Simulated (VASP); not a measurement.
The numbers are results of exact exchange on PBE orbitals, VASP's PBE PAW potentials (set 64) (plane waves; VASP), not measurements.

The input files of a VASP run:

POSCAR:
```
GaP
2.6881710
  0.0000000000   1.0000000000   1.0000000000
  1.0000000000   0.0000000000   1.0000000000
  1.0000000000   1.0000000000   0.0000000000
Ga P
1 1
Cart
  0.0000000000   0.0000000000   0.0000000000
  0.5000000000   0.5000000000   0.5000000000
```

INCAR:
```
SYSTEM = GaP
PREC = Normal
ENCUT = 500
EDIFF = 1E-8
NELM = 1
ALGO = Eigenval
LREAL = .FALSE.
LASPH = .TRUE.
ISMEAR = 0
SIGMA = 0.01
GGA = PE
LWAVE = .FALSE.
LCHARG = .FALSE.
AEXX = 1.0
ALDAC = 0.0
AGGAC = 0.0
LHFCALC = .TRUE.
PRECFOCK = Normal
ISYM = 3
```

### KPOINTS
```
Automatic
0
gamma
  4 4 4
```

POTCAR, in this order: Ga_d_GW P_GW (PBE.64 set). Program: vasp_std. Read from the step before: WAVECAR.

The resulting files:

### OSZICAR
```
       N       E                     dE             d eps       ncg     rms          rms(c)
EIG:   1    -0.161727299717E+02   -0.16173E+02    0.00000E+00     0   0.000E+00
   1 F= -.16172730E+02 E0= -.16172730E+02  d E =-.329997E-65
```

**OUTCAR**
```
------------------------ aborting loop because EDIFF is reached ----------------------------------------
  volume of cell :       38.85
      direct lattice vectors                 reciprocal lattice vectors
     0.000000000  2.688171000  2.688171000    -0.186000072  0.186000072  0.186000072
     2.688171000  0.000000000  2.688171000     0.186000072 -0.186000072  0.186000072
     2.688171000  2.688171000  0.000000000     0.186000072  0.186000072 -0.186000072
  FREE ENERGIE OF THE ION-ELECTRON SYSTEM (eV)
  ---------------------------------------------------
  free  energy   TOTEN  =       -16.1727299717 eV

  energy  without entropy=      -16.1727299717  energy(sigma->0) =      -16.17272997

  exchange ACFDT corr.  =         0.00000000  see jH, gK, PRB 81, 115126
```
(Selected blocks of OUTCAR.)

### OUTCAR
```
 val. band max:        2.7923581377   @ k =   0.0000   0.0000   0.0000

 cond. band min:      10.1815723885   @ k =   0.5000   0.5000   0.0000


 Fermi energy:         4.9409197113

 k-point     1 :       0.0000    0.0000    0.0000
  band No.  band energies     occupation
      1     -23.1700      2.00000
      2     -23.1700      2.00000
      3     -23.1700      2.00000
      4     -23.0723      2.00000
      5     -23.0723      2.00000
      6     -15.3869      2.00000
      7       2.7924      2.00000
      8       2.7924      2.00000
      9       2.7924      2.00000
     10      11.8919      0.00000
     11      13.3505      0.00000
     12      13.3505      0.00000
     13      13.3505      0.00000

 k-point     2 :       0.2500    0.0000    0.0000
  band No.  band energies     occupation
      1     -23.0866      2.00000
      2     -23.1623      2.00000
      3     -23.1623      2.00000
      4     -23.0738      2.00000
      5     -23.0738      2.00000
      6     -14.4067      2.00000
      7      -2.4537      2.00000
      8       1.9082      2.00000
      9       1.9082      2.00000
     10      11.7092      0.00000
     11      14.4839      0.00000
     12      14.4839      0.00000
     13      16.8429      0.00000

 k-point     3 :       0.5000    0.0000    0.0000
  band No.  band energies     occupation
      1     -23.0591      2.00000
      2     -23.1528      2.00000
      3     -23.1528      2.00000
      4     -23.0774      2.00000
      5     -23.0774      2.00000
      6     -12.6551      2.00000
      7      -6.6771      2.00000
      8       1.2115      2.00000
      9       1.2115      2.00000
     10      11.0311      0.00000
     11      14.3313      0.00000
     12      14.3313      0.00000
     13      18.5105      0.00000

 k-point     4 :       0.2500    0.2500    0.0000
  band No.  band energies     occupation
      1     -23.1014      2.00000
      2     -23.1560      2.00000
      3     -23.1560      2.00000
...
```

This step gives the energy with exact exchange on fixed PBE orbitals; it contains no correlation energy.

The compound is GaP in the zinc blende structure. This cell is one point of a volume scan, at 0.96 of the reference volume. The k-mesh is coarse (spacing up to 0.51 per Å, 2π included), so the numbers may not be converged in it.
